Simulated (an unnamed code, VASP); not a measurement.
**Cross-check of PtSe2 between VASP and the unnamed code**

One calculation is typed for both programs; each brings its own data sets. How far apart do they land? The cell is generated by rule, not measured, and may not be a known phase. The cell is taken from a series of runs on this material, whose earlier steps may have relaxed, scaled, displaced or heated it; both programs get it as it stands.

Main program and level: unnamed code; plane waves, with VASP 6.6.1 beside it; LDA.

The structure was built from a prototype and need not be the compound's stable phase.

### 1. The structure

Symmetry: Pmma, No. 51, orthorhombic system. The conventional cell has a = 7.968 Å, b = 3.963 Å, c = 7.968 Å, α = 90.00°, β = 90.00°, γ = 90.00°. Nearest to Pt lie 6 Se at 2.43 to 2.50 Å. Nearest to Pt lie 6 Se at 2.47 to 2.50 Å. Nearest to Se lie 3 Pt at 2.43 to 2.48 Å. Nearest to Se lie 3 Pt at 2.50 Å. Nearest to Se lie 3 Pt at 2.47 to 2.50 Å. Farther neighbours and most contacts between anions are not listed.

### 2. The unnamed code: single point, LDA, pair 1

The unnamed code runs on its default PAW (the set named soft_2) files.

With cell and atoms fixed, the geometry can't cause a difference; cores, projectors, grids and the points listed under the comparison can.

input.yaml

```yaml
crystal:
  lattice:
    - [0.0, 0.0, -3.963005764]
    - [-5.6340289577, -5.6340289577, 0.0]
    - [-5.6340289577, 5.6340289577, 0.0]
  atoms:
    - { symbol: Pt, position: [0.0, 0.4955361809, 0.5] }
    - { symbol: Pt, position: [0.0, 1.0044638191, 1.0] }
    - { symbol: Pt, position: [0.5, 0.0021235003, 0.5] }
    - { symbol: Pt, position: [0.5, 0.4978764997, 0.0] }
    - { symbol: Se, position: [0.0, 0.1901409645, 0.5] }
    - { symbol: Se, position: [0.0, 0.6901161875, 0.0] }
    - { symbol: Se, position: [0.0, 0.8098838125, 0.5] }
    - { symbol: Se, position: [0.0, 0.3098590355, 0.0] }
    - { symbol: Se, position: [0.5, -0.0100405133, 0.190128576] }
    - { symbol: Se, position: [0.5, 0.5100405133, 0.690128576] }
    - { symbol: Se, position: [0.5, -0.0100405133, 0.809871424] }
    - { symbol: Se, position: [0.5, 0.5100405133, 0.309871424] }
kpoints:
  mp_grid: { grid: [10, 6, 6] }
hamiltonian:
  xc: lda
scf:
  occupations: { method: methfessel_paxton, width: 0.2 }
output:
  forces: true
  stress: true
  eigenvalues: true
```

Command:

```bash
$ dft run input.yaml --threads 8 --pin off --max-ram 14336MiB --backend cpu --events-out ev --progress --plain --runs-dir out
```

Numbers of over 12 decimals in the logs are rounded to 6 here.

Log:

```text
Engine: dft, aarch64-unknown-linux-gnu
Pseudopotentials: kind: paw
Pseudopotential: Pt, paw, valence charge 18, recommended cutoff 420 eV (normal), Pt.paw
Pseudopotential: Se, paw, valence charge 16, recommended cutoff 420 eV (normal), Se.paw
Functional definition: SPW92
  exchange = slater_x
  correlation = pw_c
Crystal: 12 atoms, lattice volume = 251.590 Å³
Basis set: ecut = 420 eV, 4917 PW (Γ)
Bands: 120, of which v1, the nominal top of the filled ones, is band 100 counted from 1 (99 counted from 0)
Symmetry: 8 space group operations
Space group: Pmma (ITA 51), of the structure as read, at distance tolerance 6.3e-5 Å
k-points: 96 of 360
Non-local potential: Pt, projectors of the file, l = 0: 3, l = 1: 2, l = 2: 2, l = 3: 1
Non-local potential: Se, projectors of the file, l = 0: 2, l = 1: 2, l = 2: 3, l = 3: 1
PAW form: soft (Blöchl's): semilocal exchange-correlation on the pseudo side does not see the compensation charge
PAW frozen core: Pt, regenerated for the run's functional, and the local potential with it (the file was generated under x = pbe(κ = 0.804, μ = 0.219515), c = pbe(β = 0.066725))
PAW frozen core: Se, regenerated for the run's functional, and the local potential with it (the file was generated under x = pbe(κ = 0.804, μ = 0.219515), c = pbe(β = 0.066725))
PAW one-centre angular grid: Pt, 590 points (default); XC on 64 Gauss nodes
PAW one-centre angular grid: Se, 590 points (default); XC on 64 Gauss nodes
Initial density: superposition of atomic densities (neutral atoms: chi_scale 0, normalization atom), corrected by the library's trained network
Initial wavefunctions: pseudopotential atomic-orbital guess
Functional: x = slater, c = lda
SCF iter   1: F=—  HF=-92047.025792 eV  |F-HF|=—  |Δ(HF+E_count)|=         —  Δρ=7.58e-3  dr2=9.73e-2  ethr=1.77e-3  ⟨swp⟩=5.1  Hψ=38910  notcnv=0  defer=47
preconditioner: auto → LDOS  [metal: Δε(μ)=0.001 eV  Ē_g=10.044 eV  σ=0.200 eV  W_gap=0.00  n_scr=78 (ndim 8)  ℏωp=22.0 eV  f_vac=0.046  D(μ)=13.50/eV (n_scr^D=118)  β→1.0]
SCF iter   2: F=—  HF=-92047.010274 eV  |F-HF|=—  |Δ(HF+E_count)|=   1.55e-2  S|Δr|=    0.00e0  Δρ=3.15e-3  dr2=2.82e-2  ethr=4.86e-5  ⟨swp⟩=2.0  Hψ=21349  notcnv=0  defer=54
SCF iter   3: F=—  HF=-92047.003234 eV  |F-HF|=—  |Δ(HF+E_count)|=   7.04e-3  S|Δr|=    0.00e0  Δρ=1.34e-3  dr2=7.73e-3  ethr=1.41e-5  ⟨swp⟩=2.0  Hψ=18540  notcnv=0  defer=54
SCF iter   4: F=—  HF=-92047.001565 eV  |F-HF|=—  |Δ(HF+E_count)|=   1.67e-3  S|Δr|=    0.00e0  Δρ=6.00e-4  dr2=1.31e-3  ethr=3.87e-6  ⟨swp⟩=2.0  Hψ=14516  notcnv=0  defer=54
SCF iter   5: F=—  HF=-92047.001279 eV  |F-HF|=—  |Δ(HF+E_count)|=   2.86e-4  S|Δr|=    0.00e0  Δρ=1.77e-4  dr2=1.39e-4  ethr=6.56e-7  ⟨swp⟩=2.0  Hψ=14641  notcnv=0  defer=54
SCF iter   6: F=—  HF=-92047.001265 eV  |F-HF|=—  |Δ(HF+E_count)|=   1.43e-5  S|Δr|=    0.00e0  Δρ=3.98e-5  dr2=8.80e-6  ethr=6.93e-8  ⟨swp⟩=2.0  Hψ=13709  notcnv=0  defer=54
SCF iter   7: F=—  HF=-92047.001676 eV  |F-HF|=—  |Δ(HF+E_count)|=   4.12e-4  S|Δr|=    0.00e0  Δρ=2.05e-5  dr2=2.81e-6  ethr=4.40e-9  ⟨swp⟩=2.0  Hψ=13961  notcnv=0  defer=54
SCF iter   8: F=—  HF=-92047.001676 eV  |F-HF|=—  |Δ(HF+E_count)|=   4.19e-7  S|Δr|=    0.00e0  Δρ=6.80e-6  dr2=2.14e-7  ethr=1.41e-9  ⟨swp⟩=2.0  Hψ=13902  notcnv=0  defer=54
SCF iter   9: F=-92047.001676 eV  HF=-92047.001676 eV  |F-HF|=2.35e-8  |Δ(HF+E_count)|=   3.48e-8  S|Δr|=    0.00e0  Δρ=2.19e-6  dr2=2.93e-8  ethr=5.00e-11  ⟨swp⟩=8.9  Hψ=47684  notcnv=0
SCF 1 converged in 9 iterations: F = -92047.001676 eV  dr2 = 2.93e-8
  greatest PAW one-centre occupation: 1.000 electrons in one spin orbital (limit 2), on the Se atom at site 7 (counted from 0), in its partial waves of l = 2
SCF converged after 9 iterations
Stability not checked: this state was not tested for a lower state beside it, because cold or Methfessel-Paxton smearing, or corrected tetrahedra, fill the levels in a way that the test cannot read (fill_not_monotonic; see scf.lower_state_search)
Free energy (F): -92047.001676 eV
Harris-Foulkes:  -92047.001676 eV  (|F-HF|=2.35e-8)
Internal energy: -92046.987094 eV  (E = F + TS)
E sigma→0 (E₀):  -92046.998030 eV
Entropy (-TS):   -0.014582 eV (-1.215 meV/atom)
Fermi energy:    11.761713 eV
Step filling:    the computed levels leave a gap of 0.0007 eV = 0.0 smearing widths at the electron count; against every level under it full and every level over it empty, smearing changes F+E_penalty+E_count by -6.679 meV and its σ→0 estimate by -3.033 meV
--- Per-component energies (eV) ---
  E_band       = -4053.741782
  E_kinetic    = 3508.259069
  E_local      = -27627.441337  (includes V_loc(G=0)·N_el)
  E_nonlocal   = -3875.649940
  E_hartree    = 12713.591267
  E_xc         = -1870.719196
  E_vxc        = -1999.494414  (∫ρ·V_xc dr)
  E_paw        = -51334.234311  (= ΣΔE_a)
  E_vpaw       = 513.396742  (= ΣTr[D̂ρ^β])
  E_aug_tail   = -0.004250  (compensation charges beyond the density's cutoff)
  E_ewald      = -23580.382773
  E_core_change = 19.594376  (= ΣΔE_core)
  E_smearing   = -0.014582  (= −TS)
  E_closure    = -0.000000  (closes the sum)
  Σ components = -92047.001676   (vs F -92047.001676, Δ=0.00e0)
--- Forces (eV/Å), atoms counted from 1 ---
  atom   1  Pt     0.20512930     0.20512930     0.00000000
  atom   2  Pt    -0.20512930    -0.20512930     0.00000000
  atom   3  Pt    -0.09805221    -0.09805221     0.00000000
  atom   4  Pt     0.09805221     0.09805221     0.00000000
  atom   5  Se    -0.01097012    -0.01097012     0.00000000
  atom   6  Se    -0.01506196    -0.01506196     0.00000000
  atom   7  Se     0.01506196     0.01506196     0.00000000
  atom   8  Se     0.01097012     0.01097012     0.00000000
  atom   9  Se     0.21913210     0.17363726     0.00000000
  atom  10  Se    -0.17363726    -0.21913210     0.00000000
  atom  11  Se     0.17363726     0.21913210     0.00000000
  atom  12  Se    -0.21913210    -0.17363726     0.00000000
  max |Σ_I F_I| component: 5.55e-17 eV/Å
--- Stress (GPa, compression-positive) ---
        0.031872       0.241134       0.000000
        0.241134       0.031872      -0.000000
        0.000000       0.000000      -0.202603
  P = ⅓ Tr σ = -0.0463 GPa (-0.463 kbar)
--- Band table (eV; the first three rows and the last of 96) ---
  k-point 0: bands = [... 96 lower, 11.4473, 11.5191, 12.0008, 12.1073, 12.1591, 12.1769, 12.2676, 14.1090, ... 16 higher]
  k-point 1: bands = [... 96 lower, 11.5016, 11.8681, 11.9618, 12.1146, 12.1462, 12.1721, 12.4522, 14.0483, ... 16 higher]
  k-point 2: bands = [... 96 lower, 11.5123, 11.6670, 11.9996, 12.0129, 12.0514, 12.1156, 13.4559, 13.9205, ... 16 higher]
  k-point 95: bands = [... 96 lower, 10.8382, 10.8382, 10.9496, 10.9496, 11.7047, 11.7047, 11.7359, 11.7359, ... 16 higher]
```

It took 37 s on 8 threads of Arm Neoverse N1, shared host; peak memory 2.6 GiB.

Reading the cycles: dr2 is the Hartree energy of the density residual (eV), the measure of convergence; HF is the Harris–Foulkes estimate of the energy, which meets the free energy F at convergence.

The run ends at a pressure of -0.05 GPa, with forces up to 0.29 eV/Å.

### 3. VASP: single point, LDA, pair 1

The same cell, functional (in two slightly different forms), mesh and smearing now go to VASP, with its own data sets.

Lines of VASP's logs that name or quote its potential files are left out.

INCAR

```
SYSTEM = PtSe2
PREC = Accurate
ENCUT = 500
EDIFF = 1E-06
NELM = 120
ISMEAR = 1
SIGMA = 0.2
LREAL = .FALSE.
ALGO = Normal
GGA = PW92
NBANDS = 56
LASPH = .TRUE.
LORBIT = 11
LWAVE = .FALSE.
LCHARG = .FALSE.
ISIF = 2
GGA_COMPAT = .FALSE.
KPAR = 2
```

POSCAR

```
PtSe2
1.0
    0.0000000000      0.0000000000     -3.9630057640
   -5.6340289577     -5.6340289577      0.0000000000
   -5.6340289577      5.6340289577      0.0000000000
Pt Se
4 8
Direct
    0.0000000000      0.4955361809      0.5000000000
    0.0000000000      0.0044638191      0.0000000000
    0.5000000000      0.0021235003      0.5000000000
    0.5000000000      0.4978764997      0.0000000000
    0.0000000000      0.1901409645      0.5000000000
    0.0000000000      0.6901161875      0.0000000000
    0.0000000000      0.8098838125      0.5000000000
    0.0000000000      0.3098590355      0.0000000000
    0.5000000000      0.9899594867      0.1901285760
    0.5000000000      0.5100405133      0.6901285760
    0.5000000000      0.9899594867      0.8098714240
    0.5000000000      0.5100405133      0.3098714240
```

KPOINTS

```
Automatic mesh
0
Gamma
10 6 6
0 0 0
```

PAW data sets: Pt and Se (LDA family, release 64).

Command:

```bash
$ mpirun -np 2 vasp_std
```

Log:

```text
[banner, memory and clock lines left out]
running    2 mpi-ranks, on    1 nodes
 distrk:  each k-point on    1 cores,    2 groups
 distr:  one band on    1 cores,    1 groups

 POSCAR found type information on POSCAR PtSe
 POSCAR found :  2 types and      12 ions
|                                                                             |
|               ----> ADVICE to this user running VASP <----                  |
|                                                                             |
|     You enforced a specific xc type in the INCAR file but a different       |
|     [... a line on the potential file left out ...]
|     I HOPE YOU KNOW WHAT YOU ARE DOING!                                     |
|                                                                             |

 LDA part: xc-table for (Slater(with rela. corr.)+PW92), standard interpolation
 POSCAR, INCAR and KPOINTS ok, starting setup
 FFT: planning ... GRIDC
 FFT: planning ... GRID_SOFT
 FFT: planning ... GRID
 WAVECAR not read
 entering main loop
       N       E                     dE             d eps       ncg     rms          rms(c)
DAV:   1     0.505851424105E+03    0.50585E+03   -0.38998E+04 10760   0.136E+03
DAV:   2    -0.299631693071E+02   -0.53581E+03   -0.51679E+03 12648   0.262E+02
DAV:   3    -0.674009817299E+02   -0.37438E+02   -0.36205E+02 12688   0.661E+01
DAV:   4    -0.681838530425E+02   -0.78287E+00   -0.77832E+00 12408   0.102E+01
DAV:   5    -0.682007789707E+02   -0.16926E-01   -0.16915E-01 12792   0.137E+00    0.278E+01
DAV:   6    -0.657644485251E+02    0.24363E+01   -0.27883E+01 12000   0.281E+01    0.207E+01
DAV:   7    -0.643746946232E+02    0.13898E+01   -0.60918E+00 11472   0.147E+01    0.916E+00
DAV:   8    -0.643182293869E+02    0.56465E-01   -0.81583E-01 11760   0.284E+00    0.242E+00
DAV:   9    -0.642649579730E+02    0.53271E-01   -0.13506E-01 12032   0.193E+00    0.761E-01
DAV:  10    -0.642621301018E+02    0.28279E-02   -0.23968E-02 11848   0.664E-01    0.333E-01
DAV:  11    -0.642619304741E+02    0.19963E-03   -0.19844E-03 12160   0.232E-01    0.219E-01
DAV:  12    -0.642617934240E+02    0.13705E-03   -0.32969E-04 11952   0.973E-02    0.125E-01
DAV:  13    -0.642617333493E+02    0.60075E-04   -0.35900E-04 11912   0.813E-02    0.178E-02
DAV:  14    -0.642617337763E+02   -0.42706E-06   -0.26533E-05 12136   0.229E-02    0.960E-03
DAV:  15    -0.642617337247E+02    0.51609E-07   -0.17885E-06  7304   0.535E-03
   1 F= -.64261734E+02 E0= -.64257094E+02  d E =-.139200E-01
```

Parts of OUTCAR (step 3):

```text
ion  position               nearest neighbor table
   1  0.000  0.496  0.500-   5 2.43  10 2.50  12 2.50  10 2.50  12 2.50   7 2.50
   2  0.000  0.004  0.000-   8 2.43   9 2.50  11 2.50   9 2.50  11 2.50   6 2.50
   3  0.500  0.002  0.500-   9 2.47  11 2.47   5 2.48   5 2.48   7 2.50   7 2.50
   4  0.500  0.498  0.000-  10 2.47  12 2.47   8 2.48   8 2.48   6 2.50   6 2.50
   5  0.000  0.190  0.500-   1 2.43   3 2.48   3 2.48
   6  0.000  0.690  0.000-   4 2.50   4 2.50   2 2.50
   7  0.000  0.810  0.500-   3 2.50   3 2.50   1 2.50
   8  0.000  0.310  0.000-   2 2.43   4 2.48   4 2.48
   9  0.500  0.990  0.190-   3 2.47   2 2.50   2 2.50
  10  0.500  0.510  0.690-   4 2.47   1 2.50   1 2.50
  11  0.500  0.990  0.810-   3 2.47   2 2.50   2 2.50
  12  0.500  0.510  0.310-   4 2.47   1 2.50   1 2.50

  LATTYP: Found a simple tetragonal cell.
 ALAT       =     7.9677201628
 C/A-ratio  =     0.4973826494

 Subroutine GETGRP returns: Found  8 space group operations
 (whereof  4 operations were pure point group operations)

The static configuration has the point symmetry C_2v.
 The point group associated with its full space group is D_2h.

 Found     96 irreducible k-points:

   k-points           NKPTS =     96   k-points in BZ     NKDIM =     96   number of bands    NBANDS=     56

   dimension x,y,z NGX =    30 NGY =   60 NGZ =   60
   dimension x,y,z NGXF=    60 NGYF=  120 NGZF=  120

   ENCUT  =  500.0 eV  36.75 Ry    6.06 a.u.   7.23 14.53 14.53*2*pi/ulx,y,z

   NELECT =      88.0000    total number of electrons

 k-points in reciprocal lattice and weights: Automatic mesh
   0.00000000  0.00000000  0.00000000       0.003
   0.10000000  0.00000000  0.00000000       0.006
   0.20000000  0.00000000  0.00000000       0.006
   0.30000000  0.00000000  0.00000000       0.006
   0.40000000  0.00000000  0.00000000       0.006
   0.50000000  0.00000000  0.00000000       0.003
   0.00000000  0.16666667  0.00000000       0.006
   0.00000000  0.00000000  0.16666667       0.006
   0.10000000  0.16666667  0.00000000       0.011
[...]
0.40000000  0.50000000  0.50000000       0.006
   0.50000000  0.50000000  0.50000000       0.003

 average (electrostatic) potential at core
       1 -69.2518       2 -69.2518       3 -69.2549       4 -69.2549       5 -59.3733
       6 -59.2951       7 -59.2951       8 -59.3733       9 -59.3414      10 -59.3414
      11 -59.3414      12 -59.3414

 E-fermi :   5.5039

 k-point     1 :       0.0000    0.0000    0.0000
  band No.  band energies     occupation
    ...
     38       4.4254      2.00000
     39       4.5345      2.00000
     40       4.8211      2.00002
     41       5.2011      2.05407
     42       5.2725      2.06936
     43       5.7444     -0.07076
     44       5.8505     -0.03424
     45       5.9031     -0.01619
     46       5.9208     -0.01205
     47       6.0157     -0.00177
    ...

 k-point     2 :       0.1000    0.0000    0.0000
  band No.  band energies     occupation
    ...
     37       4.0802      2.00000
     38       4.2654      2.00000
     39       4.4125      2.00000
     40       4.7923      2.00001
     41       5.4968      1.05979
     42       5.6728     -0.00130
     43       5.6913     -0.03458
     44       5.8246     -0.04577
     45       5.8435     -0.03723
     46       5.8662     -0.02798
    ...

 k-point     3 :       0.2000    0.0000    0.0000
  band No.  band energies     occupation
    ...
     39       4.7184      2.00000
     40       4.8749      2.00008
     41       5.3841      1.83888
     42       5.4205      1.64195
     43       5.4239      1.62035
     44       5.6827     -0.02079
     45       5.7152     -0.06014
     46       6.2764     -0.00000
     47       6.3230     -0.00000
     48       7.0420     -0.00000
    ...

  Total        0.4192561      0.4192561      0.1869827      0.3803059      0.0000000      0.0000000
  in kB        2.6699129      2.6699129      1.1907461      2.4218697      0.0000000      0.0000000
  external PRESSURE =       2.1768573 kB  Pullay stress =       0.0000000 kB

  energy-cutoff  :      500.00
  volume of cell :      251.59
      direct lattice vectors                 reciprocal lattice vectors
     0.000000000  0.000000000 -3.963005764     0.000000000  0.000000000 -0.252333723
    -5.634028958 -5.634028958  0.000000000    -0.088746438 -0.088746438  0.000000000
    -5.634028958  5.634028958  0.000000000    -0.088746438  0.088746438  0.000000000

 POSITION                                       TOTAL-FORCE (eV/Angst)
 -----------------------------------------------------------------------------------
     -5.60888      0.02515      0.00000         0.197284      0.197284      0.000000
     -0.02515     -0.02515      0.00000        -0.197284     -0.197284      0.000000
     -2.82898      2.80505     -1.98150        -0.095934     -0.095934      0.000000
     -2.80505     -2.80505     -1.98150         0.095934      0.095934      0.000000
     -3.88827      1.74575      0.00000        -0.012792     -0.012792      0.000000
     -3.88813     -3.88813      0.00000        -0.021016     -0.021016      0.000000
     -7.37992     -1.74589      0.00000         0.021016      0.021016      0.000000
     -1.74575     -1.74575      0.00000         0.012792      0.012792      0.000000
     -6.64865     -4.50627     -1.98150         0.212226      0.175626      0.000000
     -6.76179      1.01462     -1.98150        -0.175626     -0.212226      0.000000
    -10.14030     -1.01462     -1.98150         0.175626      0.212226      0.000000
     -4.61941     -1.12776     -1.98150        -0.212226     -0.175626      0.000000
 -----------------------------------------------------------------------------------
    total drift:                               -0.000000     -0.000000     -0.000000

  FREE ENERGIE OF THE ION-ELECTRON SYSTEM (eV)
  ---------------------------------------------------
  free  energy   TOTEN  =       -64.2617337247 eV

  energy  without entropy=      -64.2478136827  energy(sigma->0) =      -64.25709371

 total charge
# of ion       s       p       d       tot
------------------------------------------
    1        0.666   0.664   8.105   9.435
    2        0.666   0.664   8.105   9.435
    3        0.666   0.665   8.105   9.437
    4        0.666   0.665   8.105   9.437
    5        1.484   2.236   0.076   3.796
    6        1.492   2.219   0.068   3.779
    7        1.492   2.219   0.068   3.779
    8        1.484   2.236   0.076   3.796
    9        1.490   2.223   0.071   3.784
   10        1.490   2.223   0.071   3.784
   11        1.490   2.223   0.071   3.784
   12        1.490   2.223   0.071   3.784
--------------------------------------------------
tot         14.578  20.461  32.990  68.029

[... 3 further parts left out ...]
```

The run ends at a pressure of 0.22 GPa, with forces up to 0.28 eV/Å.

### 4. Differences

Known differences besides the potentials themselves: the data sets hold 200 valence electrons in the unnamed code (on its default PAW (the set named soft_2) files) and 88 in VASP; the cutoff is 420 eV in the unnamed code and 500 eV in VASP; VASP's log shows a relativistic correction to its local exchange, the unnamed code's none. Total energies have different zeros and are not compared.

The two programs side by side:

```csv
quantity,unnamed code,VASP,difference
pressure (GPa),-0.05,0.22,-0.26
```

Forces on 8 of the 12 atoms, those with the largest forces and the largest differences (eV/Å; atoms numbered as in POSCAR):

```csv
atom,"unnamed code x, y, z","VASP x, y, z"
Pt1,"0.205, 0.205, 0.000","0.197, 0.197, 0.000"
Pt2,"-0.205, -0.205, 0.000","-0.197, -0.197, 0.000"
Pt3,"-0.098, -0.098, 0.000","-0.096, -0.096, 0.000"
Se7,"0.015, 0.015, 0.000","0.021, 0.021, 0.000"
Se9,"0.219, 0.174, 0.000","0.212, 0.176, 0.000"
Se10,"-0.174, -0.219, 0.000","-0.176, -0.212, 0.000"
Se11,"0.174, 0.219, 0.000","0.176, 0.212, 0.000"
Se12,"-0.219, -0.174, 0.000","-0.212, -0.176, 0.000"
```

The forces differ by 4.2 meV/Å r.m.s., which is 3.5 % of the r.m.s. force of 0.118 eV/Å (both taken over all components).

(Continued in part 2 of 2.)

[Lines on the potential files, build, host, timing and source positions are cut from VASP's logs without a mark.]

[Logs are printed without paths, hosts, clocks, repeated set-up lines and the standing remarks that a program may print on its own settings, such as how far it seeks lower states.]

[Hosts, paths, dates, database ids (printed as entryN), source tags and the programs' standing remarks are cut or masked in the printed files.]

[VASP runs that did not converge can be left out without a line of their own.]
